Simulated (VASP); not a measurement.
These are PBE GGA with D3 dispersion (Becke-Johnson damping), VASP's PBE PAW potentials (set 64) (plane waves; VASP 6.6.1) values and carry that method's errors.

A VASP calculation is set up with these files.

### POSCAR
```
TiS2
1.0
  1.6426097418  -2.8450838770   0.0000000000
  1.6426097418   2.8450838770   0.0000000000
  0.0000000000   0.0000000000   5.4127831947
Ti S
1 2
Cart
  0.0000000000   0.0000000000   0.0000000000
  1.6426097418   0.9483631891   1.4027277111
  1.6426097418  -0.9483631891   4.0100554836
```

INCAR:
```
ENCUT = 520
EDIFFG = -0.01   # ionic stop
LMAXMIX = 4   # l cut-off of mixed one-centre charges
LCHARG = F
LWAVE = F
SYSTEM = TiS2
IBRION = 2
ISIF = 4
LASPH = T
GGA = PE
NELM = 100
NSW = 30   # most ionic steps
PREC = Accurate
LREAL = F   # projection in real space or not
IVDW = 12
ALGO = Normal
ISMEAR = 1
SIGMA = 0.1   # width (eV)
EDIFF = 1E-7
```

### KPOINTS
```
Automatic mesh
0
Gamma
11 11 6
0 0 0
```

POTCAR, in this order: Ti_sv S (PBE.64 set). Program: vasp_std.

Output of the run:

### OSZICAR
```
       N       E                     dE             d eps       ncg     rms          rms(c)
DAV:   1     0.214178361549E+03    0.21418E+03   -0.12128E+04  2688   0.155E+03
DAV:   2    -0.133847504652E+01   -0.21552E+03   -0.21326E+03  2920   0.396E+02
DAV:   3    -0.223277093819E+02   -0.20989E+02   -0.20313E+02  4192   0.110E+02
DAV:   4    -0.229331567582E+02   -0.60545E+00   -0.60517E+00  3480   0.192E+01
DAV:   5    -0.229538364224E+02   -0.20680E-01   -0.20679E-01  4200   0.314E+00    0.164E+01
DAV:   6    -0.205912998208E+02    0.23625E+01   -0.34900E+01  3536   0.514E+01    0.108E+01
DAV:   7    -0.199073213606E+02    0.68398E+00   -0.15829E+01  3728   0.302E+01    0.624E+00
DAV:   8    -0.197700089693E+02    0.13731E+00   -0.30942E+00  3400   0.147E+01    0.268E+00
DAV:   9    -0.197176955669E+02    0.52313E-01   -0.49201E-01  3584   0.601E+00    0.533E-01
DAV:  10    -0.197184820449E+02   -0.78648E-03   -0.12733E-02  3008   0.991E-01    0.295E-01
DAV:  11    -0.197197184156E+02   -0.12364E-02   -0.90771E-03  4208   0.704E-01    0.276E-01
DAV:  12    -0.197186077164E+02    0.11107E-02   -0.61046E-03  3984   0.578E-01    0.729E-02
DAV:  13    -0.197186387282E+02   -0.31012E-04   -0.10016E-04  2912   0.945E-02    0.354E-02
DAV:  14    -0.197186212353E+02    0.17493E-04   -0.86061E-05  4280   0.683E-02    0.107E-02
DAV:  15    -0.197186209501E+02    0.28520E-06   -0.41349E-06  3088   0.146E-02    0.464E-03
DAV:  16    -0.197186209518E+02   -0.17294E-08   -0.71534E-07  3616   0.542E-03
   1 F= -.21033215E+02 E0= -.21033363E+02  d E =-.210332E+02
       N       E                     dE             d eps       ncg     rms          rms(c)
DAV:   1    -0.197413546920E+02   -0.22734E-01   -0.31350E+00  2688   0.865E+00    0.909E-01
DAV:   2    -0.197525708167E+02   -0.11216E-01   -0.14604E-01  3168   0.278E+00    0.618E-01
DAV:   3    -0.197517865190E+02    0.78430E-03   -0.12242E-02  4040   0.940E-01    0.334E-01
DAV:   4    -0.197515282155E+02    0.25830E-03   -0.30125E-03  3464   0.370E-01    0.276E-01
DAV:   5    -0.197514552882E+02    0.72927E-04   -0.11794E-03  3280   0.269E-01    0.522E-02
DAV:   6    -0.197514447900E+02    0.10498E-04   -0.23412E-04  2880   0.106E-01    0.347E-02
DAV:   7    -0.197514431372E+02    0.16529E-05   -0.20684E-05  3128   0.388E-02    0.125E-02
DAV:   8    -0.197514431988E+02   -0.61621E-07   -0.11234E-06  3656   0.934E-03    0.110E-02
DAV:   9    -0.197514432125E+02   -0.13676E-07   -0.75920E-07  3040   0.645E-03
   2 F= -.21067255E+02 E0= -.21067437E+02  d E =-.340395E-01
       N       E                     dE             d eps       ncg     rms          rms(c)
DAV:   1    -0.197520719918E+02   -0.62879E-03   -0.29704E-01  2688   0.265E+00    0.309E-01
DAV:   2    -0.197531573944E+02   -0.10854E-02   -0.14030E-02  3184   0.854E-01    0.194E-01
DAV:   3    -0.197530773413E+02    0.80053E-04   -0.12589E-03  4032   0.296E-01    0.101E-01
DAV:   4    -0.197530503242E+02    0.27017E-04   -0.30094E-04  3528   0.118E-01    0.882E-02
DAV:   5    -0.197530408560E+02    0.94683E-05   -0.12023E-04  3240   0.838E-02    0.173E-02
DAV:   6    -0.197530395328E+02    0.13231E-05   -0.20927E-05  2896   0.324E-02    0.102E-02
DAV:   7    -0.197530392433E+02    0.28948E-06   -0.16932E-06  3160   0.114E-02    0.380E-03
DAV:   8    -0.197530392349E+02    0.83860E-08   -0.11475E-07  1944   0.303E-03
   3 F= -.21069197E+02 E0= -.21069393E+02  d E =-.359817E-01
       N       E                     dE             d eps       ncg     rms          rms(c)
DAV:   1    -0.197663900861E+02   -0.13351E-01   -0.63485E-01  2688   0.933E+00    0.765E-01
DAV:   2    -0.197630091062E+02    0.33810E-02   -0.12814E-01  2992   0.278E+00    0.669E-01
DAV:   3    -0.197579527104E+02    0.50564E-02   -0.47555E-02  3624   0.172E+00    0.263E-01
DAV:   4    -0.197565954135E+02    0.13573E-02   -0.59158E-03  3376   0.565E-01    0.964E-02
DAV:   5    -0.197565581321E+02    0.37281E-04   -0.46419E-04  2984   0.178E-01    0.438E-02
DAV:   6    -0.197565567005E+02    0.14316E-05   -0.49359E-05  3536   0.641E-02    0.145E-02
DAV:   7    -0.197565559025E+02    0.79795E-06   -0.99083E-06  3080   0.275E-02    0.535E-03
DAV:   8    -0.197565560102E+02   -0.10763E-06   -0.11480E-06  3440   0.887E-03    0.334E-03
DAV:   9    -0.197565560038E+02    0.63892E-08   -0.83968E-08  1720   0.262E-03
   4 F= -.21073292E+02 E0= -.21073427E+02  d E =-.409482E-02
       N       E                     dE             d eps       ncg     rms          rms(c)
DAV:   1    -0.197632933848E+02   -0.67374E-02   -0.40256E-01  2696   0.743E+00    0.609E-01
DAV:   2    -0.197611888221E+02    0.21046E-02   -0.80989E-02  3008   0.221E+00    0.531E-01
DAV:   3    -0.197579782242E+02    0.32106E-02   -0.29834E-02  3592   0.136E+00    0.209E-01
DAV:   4    -0.197571269851E+02    0.85124E-03   -0.36618E-03  3400   0.455E-01    0.758E-02
DAV:   5    -0.197571039644E+02    0.23021E-04   -0.29040E-04  2952   0.141E-01    0.342E-02
DAV:   6    -0.197571031983E+02    0.76609E-06   -0.30949E-05  3544   0.510E-02    0.113E-02
DAV:   7    -0.197571026329E+02    0.56541E-06   -0.65588E-06  3088   0.223E-02    0.401E-03
DAV:   8    -0.197571026968E+02   -0.63888E-07   -0.73428E-07  3376   0.715E-03
   5 F= -.21074298E+02 E0= -.21074405E+02  d E =-.510159E-02
```

OUTCAR:
```
------------------------ aborting loop because EDIFF is reached ----------------------------------------
 Edisp (eV)   -1.31720
  FORCE on cell =-STRESS in cart. coord.  units (eV):
  Direction    XX          YY          ZZ          XY          YZ          ZX
  --------------------------------------------------------------------------------------
  Total       1.06521     1.06521     1.07159     0.00000     0.00000     0.00000
  in kB      33.73398    33.73399    33.93580     0.00000     0.00000     0.00000
  external pressure =       33.80 kB  Pullay stress =        0.00 kB
  volume of cell :       50.59
      direct lattice vectors                 reciprocal lattice vectors
     1.654436172 -2.865567931  0.000000000     0.302217764 -0.174485481  0.000000000
     1.654436172  2.865567931 -0.000000000     0.302217764  0.174485481  0.000000000
    -0.000000000 -0.000000000  5.335675088     0.000000000  0.000000000  0.187417709
  FREE ENERGIE OF THE ION-ELECTRON SYSTEM (eV)
  ---------------------------------------------------
  free  energy   TOTEN  =       -21.0742984814 eV

  energy  without entropy=      -21.0746191181  energy(sigma->0) =      -21.07440536

 reached required accuracy - stopping structural energy minimisation
```
(Selected blocks of OUTCAR.)

File CONTCAR:
```
TiS2
   1.00000000000000
     1.6544361722762089   -2.8655679307959758    0.0000000000000000
     1.6544361722762089    2.8655679307959758   -0.0000000000000000
    -0.0000000000000000   -0.0000000000000000    5.3356750878667967
  Ti              S
     1     2
Direct
     0.0000000000000000    0.0000000000000000    0.0000000000000000
     0.3333330000000032    0.6666669999999968    0.2692648612961185
     0.6666669999999968    0.3333330000000032    0.7307351387038814
```

### OUTCAR
```
 val. band max:        6.9195761969   @ k =   0.0000   0.0000   0.3333

 cond. band min:       7.0219475697   @ k =   0.4545   0.0000   0.3333


 Fermi energy:         6.9407690225

 k-point     1 :       0.0000    0.0000    0.0000
  band No.  band energies     occupation
      1     -50.4598      2.00000
      2     -26.7092      2.00000
      3     -26.6472      2.00000
      4     -26.6471      2.00000
      5      -7.4307      2.00000
      6      -5.1912      2.00000
      7       0.8681      2.00000
      8       4.1775      2.00000
      9       4.1775      2.00000
     10       7.2264     -0.00041
     11       7.2264     -0.00041
     12       7.4021     -0.00000
     13       7.5698     -0.00000
     14       7.5698     -0.00000
     15       7.8048     -0.00000
     16      10.3909      0.00000

 k-point     2 :       0.0909    0.0000    0.0000
  band No.  band energies     occupation
      1     -50.4583      2.00000
      2     -26.7063      2.00000
      3     -26.6617      2.00000
      4     -26.6504      2.00000
      5      -7.3195      2.00000
      6      -5.1707      2.00000
      7       1.0032      2.00000
      8       3.9887      2.00000
      9       4.2124      2.00000
     10       6.3150      2.00000
     11       6.6930      2.00256
     12       7.2524     -0.00010
     13       7.6567     -0.00000
     14       8.0315     -0.00000
     15       8.0916     -0.00000
     16      10.3340      0.00000

 k-point     3 :       0.1818    0.0000    0.0000
  band No.  band energies     occupation
      1     -50.4544      2.00000
      2     -26.7012      2.00000
      3     -26.6975      2.00000
      4     -26.6591      2.00000
      5      -7.0004      2.00000
      6      -5.1183      2.00000
      7       1.3913      2.00000
      8       3.5560      2.00000
      9       4.2940      2.00000
     10       4.9224      2.00000
     11       6.0796      2.00000
     12       6.6791      2.00136
     13       7.5197     -0.00000
...
```

The compound is TiS2 in the 1T layered structure. This cell is one point of a volume scan, at 0.94 of the reference volume. Symmetry was kept, so distortions that lower it aren't found.
